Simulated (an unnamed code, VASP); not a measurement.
# Cross-check of Al (Al wire of staggered 4-rings) between VASP and the unnamed code, part 2 of 2

Wanted: the spread between two codes on one cell, functional and k mesh. Of the first pair: The structure shown is the start of the unnamed-code relaxation below; VASP solves that cell, so the two are compared at the walk's first step.

VASP 6.6.1 and the unnamed code.

So far: The starting structure; the unnamed code: relaxation, PBE; VASP: single point, PBE, start cell, pair 1.

## Step 3: VASP: single point, PBE, start cell, pair 1 (continued)

Level of this step: PBE; plane waves and PAW (Al) (VASP).

Numbers of over 12 decimals in the logs are rounded to 6 here.

From OUTCAR (step 3):

```text
ion  position               nearest neighbor table
   1  0.316  0.500  0.000-   6 2.79   5 2.79   6 2.79   5 2.79   3 2.80   2 2.80
   2  0.500  0.684  0.000-   5 2.79   7 2.79   5 2.79   7 2.79   1 2.80   4 2.80
   3  0.500  0.316  0.000-   6 2.79   8 2.79   6 2.79   8 2.79   1 2.80   4 2.80
   4  0.684  0.500  0.000-   8 2.79   7 2.79   8 2.79   7 2.79   3 2.80   2 2.80
   5  0.370  0.630  0.500-   2 2.79   1 2.79   2 2.79   1 2.79   6 2.80   7 2.80
   6  0.370  0.370  0.500-   1 2.79   3 2.79   1 2.79   3 2.79   5 2.80   8 2.80
   7  0.630  0.630  0.500-   2 2.79   4 2.79   2 2.79   4 2.79   5 2.80   8 2.80
   8  0.630  0.370  0.500-   4 2.79   3 2.79   4 2.79   3 2.79   6 2.80   7 2.80

  LATTYP: Found a simple tetragonal cell.
 ALAT       =    10.7590000000
 C/A-ratio  =     0.4354500418

 Subroutine GETGRP returns: Found 16 space group operations
 (whereof  4 operations were pure point group operations)

The static configuration has the point symmetry C_2v.
 The point group associated with its full space group is D_4h.

 Found     10 irreducible k-points:

   k-points           NKPTS =     10   k-points in BZ     NKDIM =     10   number of bands    NBANDS=     20

   dimension x,y,z NGX =    70 NGY =   70 NGZ =   32
   dimension x,y,z NGXF=   140 NGYF=  140 NGZF=   64

   ENCUT  =  400.0 eV  29.40 Ry    5.42 a.u.  17.55 17.55  7.64*2*pi/ulx,y,z

   NELECT =      24.0000    total number of electrons

 k-points in reciprocal lattice and weights: Automatic mesh
   0.00000000  0.00000000  0.00000000       0.056
   0.00000000  0.00000000  0.05555556       0.111
   0.00000000  0.00000000  0.11111111       0.111
   0.00000000  0.00000000  0.16666667       0.111
   0.00000000  0.00000000  0.22222222       0.111
   0.00000000  0.00000000  0.27777778       0.111
   0.00000000  0.00000000  0.33333333       0.111
   0.00000000  0.00000000  0.38888889       0.111
   0.00000000  0.00000000  0.44444444       0.111
   0.00000000  0.00000000  0.50000000       0.056

 average (electrostatic) potential at core
       1 -81.6754       2 -81.6754       3 -81.6754       4 -81.6754       5 -81.6475
       6 -81.6475       7 -81.6475       8 -81.6475

 E-fermi :  -0.8988

 k-point     1 :       0.0000    0.0000    0.0000
  band No.  band energies     occupation
    ...
      8      -3.0600      2.00000
      9      -1.8495      2.00000
     10      -1.8495      2.00000
     11      -1.4285      1.99995
     12      -1.4285      1.99995
     13      -0.7844      0.18443
     14      -0.7844      0.18443
     15      -0.5938      0.00448
     16      -0.5938      0.00448
     17       1.0965      0.00000
    ...

 k-point     2 :       0.0000    0.0000    0.0556
  band No.  band energies     occupation
    ...
      8      -2.5633      2.00000
      9      -2.1790      2.00000
     10      -2.1790      2.00000
     11      -1.4074      1.99992
     12      -1.4074      1.99992
     13      -0.5777      0.00324
     14      -0.5777      0.00324
     15      -0.4244      0.00015
     16      -0.4244      0.00015
     17       0.6217      0.00000
    ...

 k-point     3 :       0.0000    0.0000    0.1111
  band No.  band energies     occupation
    ...
      8      -2.7436      2.00000
      9      -2.7436      2.00000
     10      -1.8355      2.00000
     11      -1.3515      1.99977
     12      -1.3515      1.99977
     13      -0.5289      0.00123
     14      -0.5289      0.00123
     15       0.0859      0.00000
     16       0.1183      0.00000
     17       0.2377      0.00000
    ...

  Total       -0.7628579     -0.7628579     -6.5771729      0.0000000      0.0000000      0.0000000
  in kB       -2.2537210     -2.2537210    -19.4310282      0.0000000      0.0000000      0.0000000
  external PRESSURE =      -7.9794901 kB  Pullay stress =       0.0000000 kB

  energy-cutoff  :      400.00
  volume of cell :      542.32
      direct lattice vectors                 reciprocal lattice vectors
    10.759000000  0.000000000  0.000000000     0.092945441  0.000000000  0.000000000
     0.000000000 10.759000000  0.000000000     0.000000000  0.092945441  0.000000000
     0.000000000  0.000000000  4.685007000     0.000000000  0.000000000  0.213446853

 POSITION                                       TOTAL-FORCE (eV/Angst)
 -----------------------------------------------------------------------------------
      3.40000      5.37960      0.00000         0.059000     -0.000000      0.000000
      5.37960      7.35920      0.00000        -0.000000     -0.059000      0.000000
      5.37960      3.40000      0.00000        -0.000000      0.059000      0.000000
      7.35920      5.37960      0.00000        -0.059000     -0.000000      0.000000
      3.97981      6.77939      2.34250         0.018717     -0.018717      0.000000
      3.97981      3.97981      2.34250         0.018717      0.018717      0.000000
      6.77939      6.77939      2.34250        -0.018717     -0.018717      0.000000
      6.77939      3.97981      2.34250        -0.018717      0.018717      0.000000
 -----------------------------------------------------------------------------------
    total drift:                                0.000000      0.000000     -0.000051

  FREE ENERGIE OF THE ION-ELECTRON SYSTEM (eV)
  ---------------------------------------------------
  free  energy   TOTEN  =       -23.3016160830 eV

  energy  without entropy=      -23.2580838649  energy(sigma->0) =      -23.27984997

 total charge
# of ion       s       p       d       tot
------------------------------------------
    1        0.481   0.288   0.000   0.770
    2        0.481   0.288   0.000   0.770
    3        0.481   0.288   0.000   0.770
    4        0.481   0.288   0.000   0.770
    5        0.480   0.290   0.000   0.770
    6        0.480   0.290   0.000   0.770
    7        0.480   0.290   0.000   0.770
    8        0.480   0.290   0.000   0.770
--------------------------------------------------
tot          3.847   2.313   0.000   6.160

[... 3 further parts left out ...]
```

## Step 4: Differences

Known differences besides the potentials themselves: the cutoff is 420 eV in the unnamed code and 400 eV in VASP. Total energies have different zeros and are not compared.

Forces (eV/Å; atoms numbered as in POSCAR):

| atom | unnamed code x, y, z | VASP x, y, z |
| --- | --- | --- |
| Al1 | 0.058, 0.000, 0.000 | 0.059, 0.000, 0.000 |
| Al2 | 0.000, -0.058, 0.000 | 0.000, -0.059, 0.000 |
| Al3 | 0.000, 0.058, 0.000 | 0.000, 0.059, 0.000 |
| Al4 | -0.058, 0.000, 0.000 | -0.059, 0.000, 0.000 |
| Al5 | 0.018, -0.018, 0.000 | 0.019, -0.019, 0.000 |
| Al6 | 0.018, 0.018, 0.000 | 0.019, 0.019, 0.000 |
| Al7 | -0.018, -0.018, 0.000 | -0.019, -0.019, 0.000 |
| Al8 | -0.018, 0.018, 0.000 | -0.019, 0.019, 0.000 |

The forces differ by 0.3 meV/Å r.m.s., which is 1.3 % of the r.m.s. force of 0.026 eV/Å (both taken over all components).

## Step 5: unnamed code: relaxation, PBE

This run makes the geometry at which the two programs are then compared. The cell compared in this pair holds 506.01 Å³, against 542.32 Å³ for the pair before.

The structure compared here is the end of the unnamed-code relaxation.

This is the run of step 2 again, met here at its other cell.

## Step 6: VASP: single point, PBE, cell relaxed in part, pair 2

The same cell, functional, mesh and smearing now go to VASP, with its own data sets.

File INCAR:

```
SYSTEM = Al
PREC = Accurate
ENCUT = 500
EDIFF = 1E-06
NELM = 120
ISMEAR = -1
SIGMA = 0.05
LREAL = .FALSE.
ALGO = Normal
GGA = PE
NBANDS = 20
LORBIT = 11
LWAVE = .FALSE.
LCHARG = .FALSE.
ISIF = 2
LASPH = .TRUE.
GGA_COMPAT = .FALSE.
KPAR = 2
```

File POSCAR:

```
Al
1.0
   10.7590000000      0.0000000000      0.0000000000
    0.0000000000     10.7590000000      0.0000000000
    0.0000000000      0.0000000000      4.3713338486
Al
8
Direct
    0.3101541960      0.5000092946      0.0000000000
    0.5000092946      0.6898643932      0.0000000000
    0.5000092946      0.3101541960      0.0000000000
    0.6898643932      0.5000092946      0.0000000000
    0.3646471756      0.6353714137      0.5000000000
    0.3646471756      0.3646471756      0.5000000000
    0.6353714137      0.6353714137      0.5000000000
    0.6353714137      0.3646471756      0.5000000000
```

File KPOINTS:

```
Automatic mesh
0
Gamma
1 1 18
0 0 0
```

The projector-augmented-wave data sets are Al (PBE family, release 64).

Run with:

```bash
$ mpirun -np 2 vasp_std
```

Log:

```text
[... set-up lines as in an earlier step ...]
 entering main loop
       N       E                     dE             d eps       ncg     rms          rms(c)
DAV:   1     0.651120093687E+02    0.65112E+02   -0.65423E+03   400   0.780E+02
DAV:   2    -0.205139333997E+02   -0.85626E+02   -0.83365E+02   548   0.116E+02
DAV:   3    -0.253547032670E+02   -0.48408E+01   -0.47600E+01   512   0.286E+01
DAV:   4    -0.255248576351E+02   -0.17015E+00   -0.17000E+00   624   0.675E+00
[...]
DAV:  14    -0.235291607539E+02   -0.16073E-03   -0.35013E-04   440   0.765E-02    0.796E-03
DAV:  15    -0.235291603144E+02    0.43950E-06   -0.38735E-05   596   0.266E-02    0.542E-03
DAV:  16    -0.235291602051E+02    0.10935E-06   -0.29417E-06   508   0.767E-03
   1 F= -.23529160E+02 E0= -.23501120E+02  d E =-.560800E-01
```

Parts of OUTCAR (step 6):

```text
  Total       -0.3519216     -0.3519216      0.0965389      0.0000000      0.0000000      0.0000000
  in kB       -1.1142911     -1.1142911      0.3056716      0.0000000      0.0000000      0.0000000
  external PRESSURE =      -0.6409702 kB  Pullay stress =       0.0000000 kB

 POSITION                                       TOTAL-FORCE (eV/Angst)
 -----------------------------------------------------------------------------------
      3.33695      5.37960      0.00000         0.002395     -0.000000     -0.000000
      5.37960      7.42225      0.00000        -0.000000     -0.002395      0.000000
      5.37960      3.33695      0.00000        -0.000000      0.002395      0.000000
      7.42225      5.37960      0.00000        -0.002395     -0.000000     -0.000000
      3.92324      6.83596      2.18567         0.001095     -0.001095      0.000000
      3.92324      3.92324      2.18567         0.001095      0.001095     -0.000000
      6.83596      6.83596      2.18567        -0.001095     -0.001095     -0.000000
      6.83596      3.92324      2.18567        -0.001095      0.001095      0.000000
 -----------------------------------------------------------------------------------
    total drift:                               -0.000000     -0.000000     -0.000000

  FREE ENERGIE OF THE ION-ELECTRON SYSTEM (eV)
  ---------------------------------------------------
  free  energy   TOTEN  =       -23.5291602051 eV

  energy  without entropy=      -23.4730802032  energy(sigma->0) =      -23.50112020

[... 1 part as in an earlier step ...]

[... 2 further parts left out ...]
[key lines of the parts left out:]
E-fermi :  -0.7067
```

## Step 7: Side by side

What differs besides the data sets and the points named for the pairs above, as far as they apply: the cutoff is 420 eV in the unnamed code and 500 eV in VASP; the unnamed code's pressure holds a Pulay correction, VASP's none. Total energies have different zeros and are not compared.

The two programs side by side:

| quantity | unnamed code | VASP | difference |
| --- | --- | --- | --- |
| pressure (GPa) | -0.06 | -0.06 | 0.00 |

## Step 8: Results

```
r.m.s. force difference (single point, PBE, start cell, pair 1)          : 0.34 meV/Å
difference in pressure (single point, PBE, cell relaxed in part, pair 2) : 0.0049 GPa
```

The r.m.s. force difference is 0.34 meV/Å (single point, PBE, start cell, pair 1), within the 12 meV/Å picked in this series as the mark of a large difference. Such differences can come from data sets, numerical settings and the points named under the comparisons, not from the functional's error against experiment.

[Lines on the potential files, build, host, timing and source positions are cut from VASP's logs without a mark.]

[Logs are printed without paths, hosts, clocks, repeated set-up lines and the standing remarks that a program may print on its own settings, such as how far it seeks lower states.]

[Hosts, paths, dates, database ids (printed as entryN), source tags and the programs' standing remarks are cut or masked in the printed files.]

[VASP runs that did not converge can be left out without a line of their own.]
